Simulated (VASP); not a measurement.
# CrAuS2 (P1) in VASP: single point with r2SCAN+U

Aim: the single point of CrAuS2 with r2SCAN+U.

Program: VASP 6.6.1. These are calculated values, not measurements. Logs are shortened: lines on timing, memory, paths and dates and some standing lists are left out, and cuts for length are marked.

**1. The cell of the first run**

The typed cell holds 8 atoms: a = 6.007 Å, b = 3.567 Å, c = 7.555 Å, α = 75.82°, β = 96.70°, γ = 89.74°.

**2. Single point, r2SCAN+U, collinear spin, antiferromagnetic start**

POSCAR

```
CrAuS2
1.0
    5.1955240000      3.0153680000      0.0467950000
   -1.7765010000      3.0927210000      0.0176680000
   -1.7242510000      1.1029850000      7.2729140000
Au Cr S
2 2 4
Direct
    0.4388210000      0.7542830000      0.4926010000
    0.9515320000      0.2256450000      0.5493830000
    0.1832570000      0.4748270000      0.0169960000
    0.6525670000      0.0015440000      0.0014210000
    0.4663360000      0.5892950000      0.8126840000
    0.9570820000      0.0516170000      0.8041910000
    0.3516790000      0.9113150000      0.1577890000
    0.8626640000      0.3884260000      0.1777910000
```

INCAR.step1

```
SYSTEM = CrAuS2
PREC = Accurate
ENCUT = 550
ISMEAR = -1
SIGMA = 0.1
LREAL = .FALSE.
LASPH = .TRUE.
NELM = 200
ISPIN = 2
MAGMOM = 0 0 3 -3 0 0 0 0
LMAXMIX = 4
LDAU = .TRUE.
LDAUTYPE = 2
LDAUL = -1 2 -1
LDAUU = 0 2.3 0
LDAUJ = 0 0 0
NBANDS = 49
GGA = PE
ALGO = Normal
EDIFF = 1E-5
LWAVE = .TRUE.
LCHARG = .FALSE.
GGA_COMPAT = .FALSE.
```

INCAR.step2

```
SYSTEM = CrAuS2
PREC = Accurate
ENCUT = 550
EDIFF = 1E-6
ISMEAR = -1
SIGMA = 0.1
LREAL = .FALSE.
LASPH = .TRUE.
NELM = 200
ALGO = Normal
ISIF = 2
LWAVE = .FALSE.
LCHARG = .FALSE.
ISPIN = 2
MAGMOM = 0 0 3 -3 0 0 0 0
LORBIT = 11
LMAXMIX = 4
LDAU = .TRUE.
LDAUTYPE = 2
LDAUL = -1 2 -1
LDAUU = 0 2.3 0
LDAUJ = 0 0 0
LDAUPRINT = 1
METAGGA = R2SCAN
LMIXTAU = .TRUE.
NBANDS = 49
ISTART = 1
GGA_COMPAT = .FALSE.
```

KPOINTS

```
Automatic mesh
0
Gamma
  3 5 3
  0 0.5 0.5
```

Potentials or basis: VASP PAW PBE potentials, release 64 (Au, Cr_pv, S).

On the command line:

```console
cat potpaw_PBE.64/Au/POTCAR potpaw_PBE.64/Cr_pv/POTCAR potpaw_PBE.64/S/POTCAR > POTCAR
cp INCAR.step1 INCAR
mpirun -np 1 vasp_std > vasp.out
cp INCAR.step2 INCAR
mpirun -np 1 vasp_std > vasp.out
```

OUTCAR:

```text
SYSTEM = CrAuS2
   PREC = Accurate
   ENCUT = 550
   EDIFF = 1E-6
   ISMEAR = -1
   LREAL = .FALSE.
   LASPH = .TRUE.
   NELM = 200
   ISIF = 2
   ISPIN = 2
   LORBIT = 11
   METAGGA = R2SCAN
   ISTART = 1

 ion  position               nearest neighbor table
   1  0.439  0.754  0.493-   5 2.33   7 2.45   2 3.49   2 3.50   2 3.53   2 3.55
   2  0.952  0.226  0.549-   6 1.87   8 2.71   1 3.49   1 3.50   1 3.53   1 3.55
   3  0.183  0.475  0.017-   7 2.21   7 2.27   8 2.38   5 2.40   6 2.55   6 2.72
   4  0.653  0.002  0.001-   7 2.25   8 2.41   5 2.41   6 2.47   5 2.47   8 2.51
   5  0.466  0.589  0.813-   1 2.33   3 2.40   4 2.41   4 2.47
   6  0.957  0.052  0.804-   2 1.87   4 2.47   3 2.55   3 2.72
   7  0.352  0.911  0.158-   3 2.21   4 2.25   3 2.27   1 2.45
   8  0.863  0.388  0.178-   3 2.38   4 2.41   4 2.51   2 2.71

  LATTYP: Found a triclinic cell.
 ALAT       =     7.5233220011
 B/A-ratio  =     0.4740828434
 C/A-ratio  =     0.7984953293
 COS(alpha) =     0.0045115307
 COS(beta)  =     0.1192343156
 COS(gamma) =     0.2280130475

  Lattice vectors:

 A1 = (  -0.0522500000,   1.9897360000,  -7.2552460000)
 A2 = (  -1.7765010000,   3.0927210000,   0.0176680000)
 A3 = (   5.1955240000,   3.0153680000,   0.0467950000)

Analysis of symmetry for initial positions (statically):
=====================================================================
 Subroutine PRICEL returns:
 Original cell was already a primitive cell.

 Routine SETGRP: Setting up the symmetry group for a
 triclinic supercell.

 Subroutine GETGRP returns: Found  1 space group operations
 (whereof  1 operations were pure point group operations)
 out of a pool of  2 trial point group operations.

The static configuration has the point symmetry C_1 .

Analysis of symmetry for dynamics (positions and initial velocities):
=====================================================================
 Subroutine PRICEL returns:
 Original cell was already a primitive cell.

 Routine SETGRP: Setting up the symmetry group for a
 triclinic supercell.

 Subroutine GETGRP returns: Found  1 space group operations
 (whereof  1 operations were pure point group operations)
 out of a pool of  2 trial point group operations.

The dynamic configuration has the point symmetry C_1 .

Analysis of structural, dynamic, and magnetic symmetry:
[... 228 lines left out ...]

 number of electron      69.9999996 magnetization       0.0000959

 Free energy of the ion-electron system (eV)
  ---------------------------------------------------
  ext. energy  EPLUGINS =         0.00000000
  ---------------------------------------------------
  free energy    TOTEN  =      -163.39025110 eV

  energy without entropy =     -163.38830518  energy(sigma->0) =     -163.38927814

 E-fermi :   5.7617     XC(G=0): -10.9515

 val. band max:        5.2958031048   @ k =  -0.0000   0.1000   0.5000
 cond. band min:       6.3499106266   @ k =   0.3333   0.3000   0.5000
 fundamental gap:      1.0541075218
 Fermi energy:         5.7616580958

 spin component 1

 k-point     1 :      -0.0000    0.1000    0.1667
  band No.  band energies     occupation
      1     -41.0112      1.00000
      2     -40.9931      1.00000
      3     -40.9512      1.00000
      4     -37.1144      1.00000
      5     -37.0719      1.00000
      6     -37.0594      1.00000
[... 1139 lines left out ...]
     46       9.7995      0.00000
     47      10.9215      0.00000
 Fermi energy:         5.7616580958

 spin component 2

 k-point     1 :      -0.0000    0.1000    0.1667
  band No.  band energies     occupation
      1     -41.0497      1.00000
      2     -41.0064      1.00000
      3     -40.9908      1.00000
      4     -37.1181      1.00000
      5     -37.0624      1.00000
      6     -37.0110      1.00000
[... 1139 lines left out ...]
     46      10.0427      0.00000
     47      10.8378      0.00000
 [bands above 47 left out]

------------------------ aborting loop because EDIFF is reached ----------------------------------------

  FORCE on cell =-STRESS in cart. coord.  units (eV):
  Direction    XX          YY          ZZ          XY          YZ          ZX
  --------------------------------------------------------------------------------------
  -------------------------------------------------------------------------------------
  Total        4.2403412      2.8712859     16.6882387      0.4187675     -4.8233128     -2.4425428
  in kB       43.6092032     29.5293435    171.6278851      4.3067569    -49.6046937    -25.1199938
  external PRESSURE =      81.5888106 kB  Pullay stress =       0.0000000 kB

 VOLUME and BASIS-vectors are now :
 -----------------------------------------------------------------------------
  energy-cutoff  :      550.00
  volume of cell :      155.79
      direct lattice vectors                 reciprocal lattice vectors
     5.195524000  3.015368000  0.046795000     0.144257876  0.082739991  0.021652369
    -1.776501000  3.092721000  0.017668000    -0.140440448  0.243069764 -0.070158521
    -1.724251000  1.102985000  7.272914000    -0.000587006 -0.001122848  0.137527590

 POSITION                                       TOTAL-FORCE (eV/Angst)
 -----------------------------------------------------------------------------------
      0.09055      4.19933      3.61651        -0.338723     -0.306534     -0.591028
      3.59557      4.17304      4.04413         0.395343      1.119957    -13.658594
      0.07928      2.03984      0.14058        -2.070024     -0.839234     -3.044458
      3.38523      1.97407      0.04090         1.800479      0.381643     -1.275453
     -0.02529      4.12508      5.94281         0.280310      0.312673      0.073675
      3.49422      3.93260      5.89451        -0.257503     -0.755011     13.586763
     -0.06386      4.05292      1.18014         0.632742     -0.229762      3.724776
      3.48540      3.99864      1.34029        -0.442624      0.316268      1.184319
 -----------------------------------------------------------------------------------
    total drift:                               -0.000188     -0.010347     -0.004035

  FREE ENERGIE OF THE ION-ELECTRON SYSTEM (eV)
  ---------------------------------------------------
  free  energy   TOTEN  =      -163.3902510965 eV

  energy  without entropy=     -163.3883051840  energy(sigma->0) =     -163.38927814

 total charge

# of ion       s       p       d       tot
------------------------------------------
    1        0.587   0.225   8.803   9.615
    2        0.774   0.363   8.883  10.019
    3        0.443   6.301   4.049  10.793
    4        0.428   6.284   4.001  10.713
    5        1.311   2.441   0.000   3.753
    6        1.323   2.503   0.000   3.826
    7        1.315   2.513   0.000   3.828
    8        1.315   2.431   0.000   3.746
--------------------------------------------------
tot          7.496  23.062  25.735  56.292

 magnetization (x)

# of ion       s       p       d       tot
------------------------------------------
    1        0.003   0.002   0.005   0.010
    2        0.001  -0.002  -0.017  -0.018
    3        0.037   0.037   2.962   3.036
    4       -0.035  -0.033  -2.967  -3.035
    5        0.003   0.045   0.000   0.048
    6       -0.001  -0.043   0.000  -0.045
    7       -0.004  -0.032   0.000  -0.037
    8        0.002   0.026   0.000   0.027
--------------------------------------------------
tot          0.005  -0.001  -0.017  -0.013
```

OSZICAR.step1:

```text
N       E                     dE             d eps       ncg     rms          rms(c)
DAV:   1     0.650223675010E+03    0.65022E+03   -0.36331E+04  4836   0.145E+03
DAV:   2     0.837771995067E+01   -0.64185E+03   -0.60794E+03  4829   0.366E+02
DAV:   3    -0.423065944239E+02   -0.50684E+02   -0.49271E+02  5478   0.106E+02
DAV:   4    -0.437338415205E+02   -0.14272E+01   -0.14226E+01  5312   0.182E+01
DAV:   5    -0.437712776006E+02   -0.37436E-01   -0.37425E-01  6512   0.289E+00    0.297E+01
DAV:   6    -0.434271198692E+02    0.34416E+00   -0.58821E+01  5476   0.488E+01    0.270E+01
DAV:   7    -0.402943921895E+02    0.31327E+01   -0.31307E+01  5425   0.562E+01    0.153E+01
DAV:   8    -0.401413700388E+02    0.15302E+00   -0.21368E+00  5240   0.863E+00    0.720E+00
DAV:   9    -0.400635839022E+02    0.77786E-01   -0.53047E-01  5975   0.652E+00    0.227E+00
DAV:  10    -0.400701074440E+02   -0.65235E-02   -0.11426E-01  5851   0.271E+00    0.948E-01
DAV:  11    -0.400684055998E+02    0.17018E-02   -0.19903E-02  5626   0.135E+00    0.517E-01
DAV:  12    -0.400680551261E+02    0.35047E-03   -0.36179E-03  5688   0.453E-01    0.220E-01
DAV:  13    -0.400681644311E+02   -0.10931E-03   -0.52324E-04  5343   0.128E-01    0.128E-01
DAV:  14    -0.400681701201E+02   -0.56890E-05   -0.93327E-05  5719   0.737E-02
   1 F= -.40068170E+02 E0= -.40066003E+02  d E =-.433468E-02  mag=     0.0005
```

Run time: 16 min. Hardware: 1 thread of Intel Xeon 8259CL, shared host; peak memory 0.55 GiB.

Results:

- Free energy: -163.3903 eV
- Pressure: 8.2 GPa
- Largest force: 13.710 eV/Å
- Band gap on the k mesh: 1.05 eV (least direct gap 1.29 eV)
- Net moment: 0.00 μB per cell
- Site moments: Au +0.01, -0.02; Cr +3.04, -3.04; S +0.05, -0.04, +0.03 (each value once) μB
- Valence electrons inside the program's atomic spheres: Au 9.62, 10.02; Cr 10.79, 10.71; S 3.75, 3.83 (each value once)

Forces on the atoms (eV/Å):
```
Au   -0.339  -0.307  -0.591
Au    0.395   1.120 -13.659
Cr   -2.070  -0.839  -3.044
Cr    1.800   0.382  -1.275
S     0.280   0.313   0.074
S    -0.258  -0.755  13.587
S     0.633  -0.230   3.725
S    -0.443   0.316   1.184
```

Stress tensor (GPa, compression positive):
```
 4.36  0.43 -2.51
 0.43  2.95 -4.96
-2.51 -4.96 17.16
```

Eigenvalues of the final occupation matrices:
| site | spin | trace | eigenvalues |
| --- | --- | --- | --- |
| site 3 d | 1 | 3.52 | 0.39 0.40 0.90 0.91 0.91 |
| site 3 d | 2 | 0.55 | 0.03 0.04 0.05 0.20 0.23 |
| site 4 d | 1 | 0.53 | 0.03 0.04 0.04 0.20 0.22 |
| site 4 d | 2 | 3.50 | 0.35 0.40 0.91 0.91 0.92 |

Caveat: the stress differs along the axes, from 3 to 17 GPa; the antiferromagnetic order is the one typed at the start, and another may lie lower; the PAW data sets were made with another functional, which shifts forces and pressure a little; spin-orbit coupling is left out, which moves the levels of the heavy elements; a shifted mesh leaves out Γ, where band edges can lie.
